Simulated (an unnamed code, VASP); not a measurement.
# Cross-check of As2S3 (relaxed from arsenic sulfide glass) between VASP and the unnamed code

One calculation is typed for both programs; each brings its own data sets. How far apart do they land? Of the first pair: The structure shown is the end of the unnamed-code relaxation below.

Program: the unnamed code. Level of theory: plane waves, with VASP 6.6.1 beside it; PBE with D3(BJ) and PBEsol. Results are calculated unless marked as measured.

## 1. Starting point

The cell holds 50 atoms: 20 As and 30 S. Cell: a = 10.954 Å, b = 10.642 Å, c = 10.939 Å, α = 90.0°, β = 90.0°, γ = 90.0°. As first built, before any earlier steps moved the atoms or strained the cell (in the runner's words): 50 atoms (20 As, 30 S) placed at random at 3.186 g/cm^3 and pushed apart to contact distance.

## 2. The unnamed code: relaxation, PBE with D3(BJ)

The unnamed code runs on its default PAW (the set named soft_2) files.

This run makes the geometry at which the two programs are then compared.

input.yaml reads:

```yaml
crystal:
  lattice:
    - [11.81862, 0.0, 0.0]
    - [0.0, 11.27795, 0.0]
    - [0.0, 0.0, 11.99287]
  atoms:
    - { symbol: As, position: [0.23752, 0.87707, 0.27173] }
    - { symbol: As, position: [0.68508, 0.01665, 0.34401] }
    - { symbol: As, position: [0.59294, 0.35573, 0.54318] }
    - { symbol: As, position: [0.22427, 0.71956, 0.54531] }
    - { symbol: As, position: [0.49029, 0.63945, 0.53886] }
    - { symbol: As, position: [0.17507, 0.21496, 0.25586] }
    - { symbol: As, position: [0.97732, 0.18895, 0.75992] }
    - { symbol: As, position: [0.11813, 0.46108, 0.98146] }
    - { symbol: As, position: [0.82931, 0.55537, 0.83659] }
    - { symbol: As, position: [0.46185, 0.07995, 0.9274] }
    - { symbol: As, position: [0.85921, 0.86422, 0.73129] }
    - { symbol: As, position: [0.66181, 0.56424, 0.06463] }
    - { symbol: As, position: [0.10026, 0.46831, 0.56597] }
    - { symbol: As, position: [0.96863, 0.6266, 0.98021] }
    - { symbol: As, position: [0.68262, 0.24884, 0.7083] }
    - { symbol: As, position: [0.58428, 0.39756, 0.82946] }
    - { symbol: As, position: [0.53075, 0.95044, 0.69682] }
    - { symbol: As, position: [0.85847, 0.88427, 0.14016] }
    - { symbol: As, position: [0.10635, 0.01983, 0.17932] }
    - { symbol: As, position: [0.49319, 0.93834, 0.41067] }
    - { symbol: S, position: [0.13204, 0.28084, 0.75896] }
    - { symbol: S, position: [0.55232, 0.74861, 0.38768] }
    - { symbol: S, position: [0.21897, 0.57159, 0.67945] }
    - { symbol: S, position: [0.87424, 0.70805, 0.24368] }
    - { symbol: S, position: [0.8634, 0.32457, 0.6835] }
    - { symbol: S, position: [0.8615, 0.56714, 0.13437] }
    - { symbol: S, position: [0.90449, 0.66576, 0.69928] }
    - { symbol: S, position: [0.46203, 0.75593, 0.69293] }
    - { symbol: S, position: [0.67414, 0.93834, 0.16903] }
    - { symbol: S, position: [0.19176, 0.5039, 0.15414] }
    - { symbol: S, position: [0.98466, 0.92521, 0.59208] }
    - { symbol: S, position: [0.14952, 0.89107, 0.63323] }
    - { symbol: S, position: [0.08354, 0.63431, 0.44739] }
    - { symbol: S, position: [0.66011, 0.54291, 0.57095] }
    - { symbol: S, position: [0.01868, 0.29626, 0.04125] }
    - { symbol: S, position: [0.62157, 0.98624, 0.86297] }
    - { symbol: S, position: [0.00426, 0.30552, 0.21246] }
    - { symbol: S, position: [0.94659, 0.97978, 0.28293] }
    - { symbol: S, position: [0.63517, 0.2092, 0.29843] }
    - { symbol: S, position: [0.15787, 0.19982, 0.44452] }
    - { symbol: S, position: [0.69333, 0.67874, 0.91551] }
    - { symbol: S, position: [0.24531, 0.35146, 0.49088] }
    - { symbol: S, position: [0.40391, 0.97832, 0.24502] }
    - { symbol: S, position: [0.44339, 0.26328, 0.82226] }
    - { symbol: S, position: [0.35037, 0.98302, 0.81469] }
    - { symbol: S, position: [0.22588, 0.78995, 0.09847] }
    - { symbol: S, position: [0.67233, 0.37332, 0.00339] }
    - { symbol: S, position: [0.30935, 0.62826, 0.10573] }
    - { symbol: S, position: [0.72108, 0.90345, 0.61159] }
    - { symbol: S, position: [0.72857, 0.30113, 0.41437] }
kpoints:
  mp_grid: { grid: [1, 1, 1] }
hamiltonian:
  xc: pbe
  dispersion: d3bj
scf:
  occupations: { method: fermi_dirac, width: 0.05 }
output:
  forces: true
  stress: true
relax:
  f_tol: 0.04
  max_steps: 60
  cell: { stress_tol: 0.1, fix: [alpha, beta, gamma] }
```

Launch:

```console
$ dft run input.yaml --threads 8 --pin off --max-ram 15360MiB --backend cpu --events-out ev --progress --plain --runs-dir out
```

Numbers of over 12 decimals in the logs are rounded to 6 here.

The program printed:

```text
The last accepted step is kept in <dir> (removed where the run ends without a failure and the disk answers)
Engine: dft, x86_64-unknown-linux-gnu
Pseudopotentials: kind: paw
Pseudopotential: As, paw, valence charge 15, recommended cutoff 420 eV (normal), As.paw
Pseudopotential: S, paw, valence charge 6, recommended cutoff 420 eV (normal), S.paw
Functional definition: PBE
  parameter kappa = 0.804
  parameter beta = 0.066725
  exchange = pbe_x(kappa = kappa, mu = beta*pi^2/3)
  correlation = pbe_c(beta = beta)
Crystal: 50 atoms, lattice volume = 1598.527 Å³
Basis set: ecut = 420 eV, 31223 PW (Γ), exchange–correlation on 160×160×162 points (8 copies of the dense FFT grid, shifted against one another)
Bands: 290, of which v1, the nominal top of the filled ones, is band 240 counted from 1 (239 counted from 0)
Symmetry: 1 space group operations
Space group: P1 (ITA 1), of the structure as read, at distance tolerance 1.2e-4 Å
k-points: 1
Non-local potential: As, projectors of the file, l = 0: 2, l = 1: 2, l = 2: 3, l = 3: 1
Non-local potential: S, projectors of the file, l = 0: 2, l = 1: 2, l = 2: 2
PAW form: soft (Blöchl's): semilocal exchange-correlation on the pseudo side does not see the compensation charge
PAW one-centre angular grid: As, 590 points (default); XC on 64 Gauss nodes
PAW one-centre angular grid: S, 110 points (default); XC on 64 Gauss nodes
Initial density: superposition of atomic densities (neutral atoms: chi_scale 0, normalization atom), corrected by the library's trained network
Initial wavefunctions: pseudopotential atomic-orbital guess
Functional: x = pbe(κ = 0.804, μ = 0.219515), c = pbe(β = 0.066725)
SCF iter   1: F=—  HF=-124196.854919 eV  |F-HF|=—  |Δ(HF+E_count)|=         —  Δρ=2.89e-3  dr2=3.80e-1  ethr=1.77e-3  ⟨swp⟩=6.0  Hψ=1086  notcnv=0  defer=5
preconditioner: auto → Resta (q_TF=auto, 2.233 Å⁻¹)  ε∞=4.1  [insulator: Δε(μ)=1.413 eV  Ē_g=8.842 eV  σ=0.050 eV  W_gap=1.00  n_scr=288 (ndim 8)  ℏωp=15.5 eV  f_vac=0.225  D(μ)=0.00/eV (n_scr^D=0)  ε∞_Penn≈4.1]
SCF iter   2: F=—  HF=-124196.774105 eV  |F-HF|=—  |Δ(HF+E_count)|=   8.08e-2  Δρ=1.50e-3  dr2=6.82e-2  ethr=7.91e-5  ⟨swp⟩=2.0  Hψ=339  notcnv=0  defer=29
SCF iter   3: F=—  HF=-124196.762840 eV  |F-HF|=—  |Δ(HF+E_count)|=   1.13e-2  Δρ=5.07e-4  dr2=9.97e-3  ethr=1.42e-5  ⟨swp⟩=2.0  Hψ=346  notcnv=0  defer=29
SCF iter   4: F=—  HF=-124196.762236 eV  |F-HF|=—  |Δ(HF+E_count)|=   6.04e-4  Δρ=2.06e-4  dr2=1.65e-3  ethr=2.08e-6  ⟨swp⟩=2.0  Hψ=414  notcnv=0  defer=29
SCF iter   5: F=—  HF=-124196.762347 eV  |F-HF|=—  |Δ(HF+E_count)|=   1.11e-4  Δρ=1.01e-4  dr2=4.15e-4  ethr=3.43e-7  ⟨swp⟩=2.0  Hψ=415  notcnv=0  defer=29
SCF iter   6: F=—  HF=-124196.762407 eV  |F-HF|=—  |Δ(HF+E_count)|=   5.97e-5  Δρ=4.11e-5  dr2=6.82e-5  ethr=8.64e-8  ⟨swp⟩=2.0  Hψ=372  notcnv=0  defer=29
SCF iter   7: F=—  HF=-124196.762614 eV  |F-HF|=—  |Δ(HF+E_count)|=   2.07e-4  Δρ=1.60e-5  dr2=9.17e-6  ethr=1.42e-8  ⟨swp⟩=2.0  Hψ=435  notcnv=0  defer=39
SCF iter   8: F=—  HF=-124196.762619 eV  |F-HF|=—  |Δ(HF+E_count)|=   4.61e-6  Δρ=6.01e-6  dr2=1.26e-6  ethr=1.91e-9  ⟨swp⟩=2.0  Hψ=472  notcnv=0  defer=39
SCF iter   9: F=—  HF=-124196.762620 eV  |F-HF|=—  |Δ(HF+E_count)|=   9.76e-7  Δρ=2.18e-6  dr2=2.04e-7  ethr=2.63e-10  ⟨swp⟩=2.0  Hψ=472  notcnv=0  defer=39
SCF iter  10: F=-124196.762620 eV  HF=-124196.762620 eV  |F-HF|=2.68e-9  |Δ(HF+E_count)|=   1.18e-7  Δρ=9.84e-7  dr2=3.80e-8  ethr=2.08e-11  ⟨swp⟩=4.0  Hψ=838  notcnv=0
SCF 1 converged in 10 iterations: F = -124196.762620 eV  dr2 = 3.80e-8
  greatest PAW one-centre occupation: 1.000 electrons in one spin orbital (limit 2), on the As atom at site 16 (counted from 0), in its partial waves of l = 2
relax step   1: F+E_penalty+E_count = -124196.76261979 eV  Δ(F+E_penalty+E_count) = +0.000e0 eV  max|allowed force component| = 5.772e-2 eV/Å  Δτ_max = 0.0000 Å  P = -1.148 GPa  Ω = 1598.527 Å³  fix = [alpha, beta, gamma]  reactions: alpha +0.154, beta -0.053, gamma -0.097 GPa/rad  (10 SCF iters, dr2 threshold 1.00e-7 eV, accepted)
Crystal: 50 atoms, lattice volume = 1400.406 Å³
Basis set: ecut = 420 eV, 27339 PW (Γ), exchange–correlation on 160×160×162 points (8 copies of the dense FFT grid, shifted against one another)
Initial density: handed on by an earlier stage of this run
Initial wavefunctions: those handed on with the density
iter 1 solved again at ethr=1.37e-4 eV; its pass at ethr=3.10e-3 eV (dr2=6.59e-1 eV) is discarded
SCF iter   1: F=—  HF=-124197.514936 eV  |F-HF|=—  |Δ(HF+E_count)|=         —  Δρ=7.61e-3  dr2=6.63e-1  ethr=1.37e-4  ⟨swp⟩=5.0  Hψ=1235  notcnv=0
preconditioner: auto → Resta (q_TF=auto, 2.282 Å⁻¹)  ε∞=4.4  [insulator: Δε(μ)=1.296 eV  Ē_g=8.990 eV  σ=0.050 eV  W_gap=1.00  n_scr=262 (ndim 8)  ℏωp=16.6 eV  f_vac=0.160  D(μ)=0.00/eV (n_scr^D=0)  ε∞_Penn≈4.4]
[...]
SCF converged after 6 iterations
Free energy (F): -124198.463757 eV
Harris-Foulkes:  -124198.463757 eV  (|F-HF|=5.38e-10)
Internal energy: -124198.463755 eV  (E = F + TS)
E sigma→0 (E₀):  -124198.463756 eV
Entropy (-TS):   -0.000002 eV (-0.000 meV/atom)
Fermi energy:    5.621300 eV
--- Per-component energies (eV) ---
  E_band       = -6459.199364
  E_kinetic    = 5216.650611
  E_local      = -56188.145820  (includes V_loc(G=0)·N_el)
  E_nonlocal   = -12539.303305
  E_hartree    = 28359.948498
  E_xc         = -4477.156966
  E_vxc        = -4177.546284  (∫ρ·V_xc dr)
  E_paw        = -54700.632412  (= ΣΔE_a)
  E_vpaw       = 4509.247909  (= ΣTr[D̂ρ^β])
  E_aug_tail   = 0.000193  (compensation charges beyond the density's cutoff)
  E_ewald      = -29856.070236
  E_disp       = -13.754318  (pairwise vdW)
  E_smearing   = -0.000002  (= −TS)
  E_closure    = 0.000000  (closes the sum)
  Σ components = -124198.463757   (vs F -124198.463757, Δ=0.00e0)
--- Forces (eV/Å), atoms counted from 1 ---
  atom   1  As     0.00139140    -0.00308394     0.00066687
  atom   2  As     0.00263991    -0.00363146    -0.00110277
  atom   3  As    -0.00457331     0.00216870     0.00299716
  atom   4  As    -0.00295978    -0.01125356    -0.00375222
  atom   5  As     0.00889669     0.00427856    -0.00894950
  atom   6  As     0.00334449    -0.00909124    -0.00731249
  atom   7  As    -0.00091128     0.00364982     0.00884020
  atom   8  As    -0.00116301     0.00394595     0.00797942
  atom   9  As     0.00222516    -0.00887653     0.00114603
  atom  10  As    -0.00245973    -0.00948138    -0.00795917
  atom  11  As    -0.00603071    -0.00863389    -0.00080530
  atom  12  As     0.01131168    -0.00067609    -0.03429678
  atom  13  As     0.00021919     0.01605074    -0.01768280
  atom  14  As    -0.00649071     0.00286405    -0.01283233
  atom  15  As     0.00439273    -0.00331373     0.00394847
  atom  16  As     0.00332159     0.01125427     0.00216997
  atom  17  As     0.00179961    -0.00190120    -0.00629499
  atom  18  As    -0.00954749    -0.00578255     0.00209830
  atom  19  As    -0.01656399     0.00584327    -0.00483383
  atom  20  As     0.00377585    -0.00604452    -0.00711073
  atom  21  S      0.00169989     0.00547317    -0.00039441
  atom  22  S      0.00084918    -0.00364757     0.00135361
  atom  23  S      0.00178200    -0.00576042     0.01202740
  atom  24  S     -0.00345048     0.00587186    -0.00236854
[...]
atom  43  S      0.00950829     0.00110736     0.00476011
  atom  44  S      0.00543813     0.00664527     0.00934276
  atom  45  S      0.01191426    -0.00228067     0.00511389
  atom  46  S     -0.00933050     0.00624054     0.00312127
  atom  47  S     -0.00662452    -0.01429204     0.00133510
  atom  48  S      0.00692330     0.00239733    -0.00026252
  atom  49  S     -0.00322493    -0.00389638     0.00303663
  atom  50  S      0.01716716     0.00771119     0.01915352
  max |Σ_I F_I| component: 4.09e-6 eV/Å
--- Stress (GPa, compression-positive) ---
        0.001288       0.330398      -0.076390
        0.330398       0.003624       0.029692
       -0.076390       0.029692      -0.014139
  P = ⅓ Tr σ = -0.0031 GPa (-0.031 kbar)
--- Relaxed structure (41 steps of the walk, 37 accepted, 1 SCFs on fresh bases) ---
  F+E_penalty+E_count = -124198.46375664 eV   max|allowed force component| = 3.430e-2 eV/Å   (the final SCF, on the basis selected at the relaxed cell)
  cell:  # Å, volume = 1275.1611 Å³
    - [10.953838, 0, 0]
    - [0, 10.642325, 0]
    - [0, 0, 10.938613]
  atoms:
    - { symbol: As, position: [0.220994, 0.843752, 0.193554] }
    - { symbol: As, position: [0.683835, -0.027586, 0.350244] }
    - { symbol: As, position: [0.602755, 0.276291, 0.589438] }
    - { symbol: As, position: [0.190546, 0.718107, 0.543509] }
    - { symbol: As, position: [0.457389, 0.606068, 0.549190] }
    - { symbol: As, position: [0.221972, 0.200869, 0.191818] }
    - { symbol: As, position: [1.025863, 0.167500, 0.782988] }
    - { symbol: As, position: [0.131046, 0.458505, 0.942850] }
    - { symbol: As, position: [0.816530, 0.584859, 0.838335] }
    - { symbol: As, position: [0.436981, 0.129781, 0.981583] }
    - { symbol: As, position: [0.805726, 0.902292, 0.737680] }
    - { symbol: As, position: [0.697551, 0.599013, 0.129883] }
    - { symbol: As, position: [0.105450, 0.418779, 0.542815] }
    - { symbol: As, position: [0.997687, 0.656550, 0.963099] }
    - { symbol: As, position: [0.713822, 0.236664, 0.787846] }
    - { symbol: As, position: [0.599144, 0.419395, 0.867324] }
    - { symbol: As, position: [0.473901, 0.941887, 0.712778] }
    - { symbol: As, position: [0.848195, 0.935906, 0.089950] }
    - { symbol: As, position: [0.120111, 0.019615, 0.085292] }
    - { symbol: As, position: [0.468652, 0.913899, 0.410125] }
    - { symbol: S, position: [0.181630, 0.258669, 0.700918] }
    - { symbol: S, position: [0.549513, 0.715954, 0.395781] }
    - { symbol: S, position: [0.196384, 0.550772, 0.680055] }
    - { symbol: S, position: [0.935312, 0.810283, 0.230652] }
    - { symbol: S, position: [0.896644, 0.323751, 0.730751] }
    - { symbol: S, position: [0.910714, 0.584838, 0.139956] }
    - { symbol: S, position: [0.809227, 0.703593, 0.666351] }
    - { symbol: S, position: [0.461301, 0.728025, 0.730595] }
    - { symbol: S, position: [0.643320, 0.930603, 0.148814] }
    - { symbol: S, position: [0.229131, 0.492495, 0.125328] }
    - { symbol: S, position: [0.974702, 0.972163, 0.618166] }
    - { symbol: S, position: [0.095944, 0.852045, 0.699100] }
    - { symbol: S, position: [0.062288, 0.624744, 0.422070] }
    - { symbol: S, position: [0.633733, 0.489846, 0.569616] }
    - { symbol: S, position: [-0.00803613, 0.315371, 0.023577] }
    - { symbol: S, position: [0.563018, 0.975121, 0.900768] }
    - { symbol: S, position: [0.036605, 0.304624, 0.206680] }
    - { symbol: S, position: [0.946345, 1.016852, 0.259266] }
    - { symbol: S, position: [0.668652, 0.186430, 0.319094] }
    - { symbol: S, position: [0.235116, 0.171331, 0.399402] }
    - { symbol: S, position: [0.688504, 0.709220, 0.954493] }
    - { symbol: S, position: [0.282775, 0.356263, 0.437373] }
    - { symbol: S, position: [0.404764, 0.948168, 0.215028] }
    - { symbol: S, position: [0.431547, 0.290763, 0.839684] }
    - { symbol: S, position: [0.258078, 1.049173, 0.913133] }
    - { symbol: S, position: [0.282016, 0.769617, 0.00531526] }
    - { symbol: S, position: [0.647647, 0.396742, 0.069886] }
    - { symbol: S, position: [0.366041, 0.602351, 0.051573] }
    - { symbol: S, position: [0.657130, 0.978010, 0.612097] }
    - { symbol: S, position: [0.769533, 0.247434, 0.466469] }
```

It took 2 min on 8 threads of Intel Xeon 6975P-C (Granite Rapids), shared host; peak memory 1.7 GiB.

Reading the cycles: dr2 is the Hartree energy of the density residual (eV), the measure of convergence; HF is the Harris–Foulkes estimate of the energy, which meets the free energy F at convergence.

(Part 1 of 3 ends here.)

[Lines on the potential files, build, host, timing and source positions are cut from VASP's logs without a mark.]

[Logs are printed without paths, hosts, clocks, repeated set-up lines and the standing remarks that a program may print on its own settings, such as how far it seeks lower states.]

[Hosts, paths, dates, database ids (printed as entryN), source tags and the programs' standing remarks are cut or masked in the printed files.]

[VASP runs that did not converge can be left out without a line of their own.]
